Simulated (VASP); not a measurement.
A convergence study with VASP on Ir (fcc): one setting is varied, all else stays as given below, so the limit is that of these other settings.

```yaml
crystal:
  lattice:
    - [0.00000, 1.92000, 1.92000]
    - [1.92000, 0.00000, 1.92000]
    - [1.92000, 1.92000, 0.00000]
  atoms:
    - { symbol: Ir, position: [0.00000, 0.00000, 0.00000] }
```

These are LDA (Ceperley-Alder, Perdew-Zunger), VASP's LDA PAW potentials (set 64) (plane waves; VASP) values and carry that method's errors. The tightest run used: 550 eV cut-off, 22×22×22 Monkhorst-Pack mesh, first-order Methfessel-Paxton smearing of 0.10 eV, potentials Ir.

```json
[
 {"setting": "1×1×1 mesh", "E (eV/atom)": "-19.0748", "pressure (GPa)": "-63.41", "irreducible k-points": "1"},
 {"setting": "2×2×2 mesh", "E (eV/atom)": "-11.0078", "pressure (GPa)": "-16.44", "irreducible k-points": "2"},
 {"setting": "3×3×3 mesh", "E (eV/atom)": "-8.9911", "pressure (GPa)": "19.51", "irreducible k-points": "4"},
 {"setting": "4×4×4 mesh", "E (eV/atom)": "-10.2594", "pressure (GPa)": "-5.11", "irreducible k-points": "10"},
 {"setting": "5×5×5 mesh", "E (eV/atom)": "-10.0664", "pressure (GPa)": "-2.10", "irreducible k-points": "10"},
 {"setting": "6×6×6 mesh", "E (eV/atom)": "-10.3413", "pressure (GPa)": "-6.85", "irreducible k-points": "28"},
 {"setting": "7×7×7 mesh", "E (eV/atom)": "-10.3975", "pressure (GPa)": "-7.54", "irreducible k-points": "20"},
 {"setting": "8×8×8 mesh", "E (eV/atom)": "-10.3076", "pressure (GPa)": "-5.96", "irreducible k-points": "60"},
 {"setting": "9×9×9 mesh", "E (eV/atom)": "-10.3440", "pressure (GPa)": "-6.88", "irreducible k-points": "35"}
]
```

### Question
These are the cheaper rows. Estimate the results at 22×22×22 mesh, and how far the last row shown lies from them.

### Answer

```csv
quantity,tightest run,last row shown is off by
E (eV/atom),-10.3204,-0.0235
pressure (GPa),-6.34,-0.54
```

The compound is Ir in the fcc structure. The cell was not relaxed at this level.
